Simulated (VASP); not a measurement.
These are PBEsol GGA with spin-orbit coupling, VASP's PBE PAW potentials (set 64) (plane waves; VASP 6.6.1) values and carry that method's errors.

VASP input:

KPOINTS:
```
Automatic mesh
0
Gamma
14 14 14
0 0 0
```

POSCAR:
```
LaC2
3.2882450
 -0.6012857923   0.6012857923   1.0000000000
  0.6012857923  -0.6012857923   1.0000000000
  0.6012857923   0.6012857923  -1.0000000000
La C
1 2
Direct
  0.0000000000   0.0000000000   0.0000000000
  0.4018600000   0.4018600000   0.0000000000
  0.5981400000   0.5981400000   0.0000000000
```

### INCAR
```
# general
SYSTEM        = LaC2
PREC          = Accurate
ENCUT         = 400
LREAL         = .FALSE.   # projection in real space or not
LASPH         = .TRUE.

# electronic loop
EDIFF         = 1E-6
NELM          = 100   # most electronic steps
ALGO          = Normal   # blocked Davidson
LMAXMIX       = 6   # l cut-off of mixed one-centre charges

# smearing
ISMEAR        = -1   # Fermi-Dirac
SIGMA         = 0.1   # width (eV)

# functional
GGA           = PS
GGA_COMPAT    = .FALSE.

# spin
MAGMOM        = 9*0.0
LSORBIT       = .TRUE.
LNONCOLLINEAR = .TRUE.

# ions
ISIF          = 2   # forces and stress, cell fixed

# output
LWAVE         = .FALSE.
LCHARG        = .FALSE.
LORBIT        = 11
```

POTCAR, in this order: La C (PBE.64 set). Program: vasp_ncl.

At this cut-off the stress carries a Pulay error, which pulls relaxed volumes low.

Q: Estimate the energy per atom (σ→0), pressure, largest force, band gap (on the k-mesh).

A: 
```json
{
 "energy per atom (σ→0)": "-8.434 eV/atom",
 "band gap (on the k-mesh)": "none (metal, semimetal or under 0.01 eV)",
 "pressure": "-3.85 GPa",
 "largest_force": "0.414 eV/Å"
}
```

OSZICAR:
```
...
DAV:   8    -0.253275096170E+02    0.80186E-02   -0.34104E-01 23056   0.660E+00    0.646E-01
DAV:   9    -0.253183761702E+02    0.91334E-02   -0.68602E-02 21976   0.236E+00    0.188E-01
DAV:  10    -0.253188959314E+02   -0.51976E-03   -0.71805E-03 21896   0.914E-01    0.121E-01
DAV:  11    -0.253188838189E+02    0.12113E-04   -0.74443E-04 22088   0.278E-01    0.318E-02
DAV:  12    -0.253189007357E+02   -0.16917E-04   -0.98809E-05 22088   0.112E-01    0.188E-02
DAV:  13    -0.253189055612E+02   -0.48255E-05   -0.19171E-05 23848   0.399E-02    0.550E-03
DAV:  14    -0.253189058502E+02   -0.28901E-06   -0.58163E-06 20888   0.199E-02
   1 F= -.25318906E+02 E0= -.25302122E+02  d E =-.335669E-01  mag=     0.0000     0.0000    -0.0000
```

The structure comes from a computed database's LaC2 entry; how it stands against other phases isn't given here. The cell was not relaxed at this level. The run is one of a series of settings (GGA_COMPAT = .FALSE., LNONCOLLINEAR = .TRUE., LSORBIT = .TRUE., MAGMOM = 0.0 0.0 0.0 0.0 0.0 0.0 0.0 0.0 0.0, program vasp_ncl against the base run), some of them coarse on purpose.
